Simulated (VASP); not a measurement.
Method: PBE GGA, VASP's PBE PAW potentials (set 64) (plane waves; VASP).

A VASP calculation is set up with these files.

### KPOINTS
```
Automatic mesh
0
Gamma
6 6 4
0 0 0
```

### INCAR
```
SIGMA = 0.05   ! width (eV)
ISIF = 2   ! forces and stress, cell fixed
LREAL = .False.   ! projection in real space or not
LCHARG = .False.
EDIFF = 1E-7
LMAXMIX = 4
GGA = PE
ISMEAR = 0   ! Gaussian
LWAVE = .False.
LASPH = .True.   ! aspherical one-centre terms
SYSTEM = PbO
NELM = 100   ! most electronic steps
ENCUT = 600   ! plane-wave cut-off (eV)
ALGO = Normal   ! blocked Davidson
PREC = Accurate
```

### POSCAR
```
PbO
5.4520770
  0.7440570025   0.0000000000   0.0000000000
  0.0000000000   0.7440570025   0.0000000000
  0.0000000000   0.0000000000   0.9999999790
Pb O
2 2
Cart
  0.3720285013   0.0000000000   0.7814729494
  0.7715694533   0.3720285013   0.2185270296
  0.3720285013   0.3720285013   0.9999999790
  0.7440570025   0.0000000000   0.9999999790
```

POTCAR, in this order: Pb_d O (PBE.64 set). Program: vasp_std.

Output

OUTCAR:
```
 ion  position               nearest neighbor table
   1  0.500  0.000  0.781-   3 2.35   4 2.35   3 2.35   4 2.35   2 3.65   2 3.65   2 3.81   2 3.81
                             2 4.13   2 4.13
   2  0.037  0.500  0.219-   3 2.22   4 2.36   4 2.36   3 2.48   1 3.65   1 3.65   1 3.81   1 3.81
                             1 4.13   1 4.13
   3  0.500  0.500  0.000-   2 2.22   1 2.35   1 2.35   2 2.48
   4  0.000  0.000  0.000-   1 2.35   1 2.35   2 2.36   2 2.36
  LATTYP: Found a simple tetragonal cell.
 ALAT       =     4.0566560701
 C/A-ratio  =     1.3439830223
 Subroutine PRICEL returns:
 Original cell was already a primitive cell.
 Subroutine GETGRP returns: Found  2 space group operations
The static configuration has the point symmetry C_1h.
The dynamic configuration has the point symmetry C_1h.
 Subroutine INISYM returns: Found  2 space group operations
 Subroutine IBZKPT returns following result:
 Found     56 irreducible k-points:

 Following reciprocal coordinates:
            Coordinates               Weight
  0.000000  0.000000  0.000000      1.000000
  0.166667  0.000000  0.000000      2.000000
  0.000000  0.166667  0.000000      2.000000
  0.333333  0.000000  0.000000      2.000000
...
```

### OSZICAR
```
       N       E                     dE             d eps       ncg     rms          rms(c)
DAV:   1     0.472952193102E+03    0.47295E+03   -0.21767E+04  2688   0.212E+03
DAV:   2     0.412327197274E+02   -0.43172E+03   -0.42427E+03  2800   0.512E+02
DAV:   3    -0.240743230035E+02   -0.65307E+02   -0.63643E+02  3784   0.203E+02
DAV:   4    -0.263280769799E+02   -0.22538E+01   -0.22516E+01  3024   0.427E+01
DAV:   5    -0.263996603954E+02   -0.71583E-01   -0.71575E-01  3888   0.715E+00    0.126E+01
DAV:   6    -0.217015985329E+02    0.46981E+01   -0.38922E+01  4304   0.461E+01    0.572E+00
DAV:   7    -0.215022353850E+02    0.19936E+00   -0.36464E+00  3432   0.145E+01    0.267E+00
DAV:   8    -0.215156341071E+02   -0.13399E-01   -0.11008E+00  3808   0.766E+00    0.153E+00
DAV:   9    -0.214699535119E+02    0.45681E-01   -0.27362E-01  4184   0.435E+00    0.331E-01
DAV:  10    -0.214720215604E+02   -0.20680E-02   -0.21236E-02  2912   0.875E-01    0.144E-01
DAV:  11    -0.214730023543E+02   -0.98079E-03   -0.19244E-03  3712   0.309E-01    0.548E-02
DAV:  12    -0.214729576881E+02    0.44666E-04   -0.60958E-04  4504   0.198E-01    0.400E-02
DAV:  13    -0.214729536446E+02    0.40436E-05   -0.69179E-05  3448   0.971E-02    0.228E-02
DAV:  14    -0.214729518582E+02    0.17864E-05   -0.77299E-05  4720   0.670E-02    0.729E-03
DAV:  15    -0.214729509695E+02    0.88867E-06   -0.93007E-06  3816   0.260E-02    0.266E-03
DAV:  16    -0.214729510345E+02   -0.65034E-07   -0.23630E-06  3840   0.120E-02    0.157E-03
DAV:  17    -0.214729510590E+02   -0.24510E-07   -0.30696E-07  2296   0.553E-03
   1 F= -.21472951E+02 E0= -.21472951E+02  d E =-.867563E-14
```

File OUTCAR:
```
------------------------ aborting loop because EDIFF is reached ----------------------------------------
  FORCE on cell =-STRESS in cart. coord.  units (eV):
  Direction    XX          YY          ZZ          XY          YZ          ZX
  --------------------------------------------------------------------------------------
  Total        0.4783262      0.0378664      0.2690391      0.0000000      0.0000000     -0.9106059
  in kB        8.5415453      0.6761853      4.8042718      0.0000000      0.0000000    -16.2608289
  external PRESSURE =       4.6740008 kB  Pullay stress =       0.0000000 kB
  volume of cell :       89.72
      direct lattice vectors                 reciprocal lattice vectors
     4.056656070  0.000000000  0.000000000     0.246508450  0.000000000  0.000000000
     0.000000000  4.056656070  0.000000000     0.000000000  0.246508450  0.000000000
     0.000000000  0.000000000  5.452076886     0.000000000  0.000000000  0.183416342
 POSITION                                       TOTAL-FORCE (eV/Angst)
 -----------------------------------------------------------------------------------
      2.02833      0.00000      4.26065         0.148567      0.000000     -0.006248
      0.15000      2.02833      1.19143        -0.653262      0.000000      0.154244
      2.02833      2.02833      0.00000         0.419799      0.000000     -0.170996
      0.00000      0.00000      0.00000         0.084896      0.000000      0.023000
 -----------------------------------------------------------------------------------
    total drift:                               -0.000076     -0.000000     -0.000009
  FREE ENERGIE OF THE ION-ELECTRON SYSTEM (eV)
  ---------------------------------------------------
  free  energy   TOTEN  =       -21.4729510590 eV

  energy  without entropy=      -21.4729510590  energy(sigma->0) =      -21.47295106
```
(Selected blocks of OUTCAR.)

Without a dispersion term in the relaxation, distances and binding between the weakly bound layers, chains or molecules are unreliable, and so is what depends on them.

The compound is PbO in the litharge structure. This cell was strained or had an atom moved on purpose.
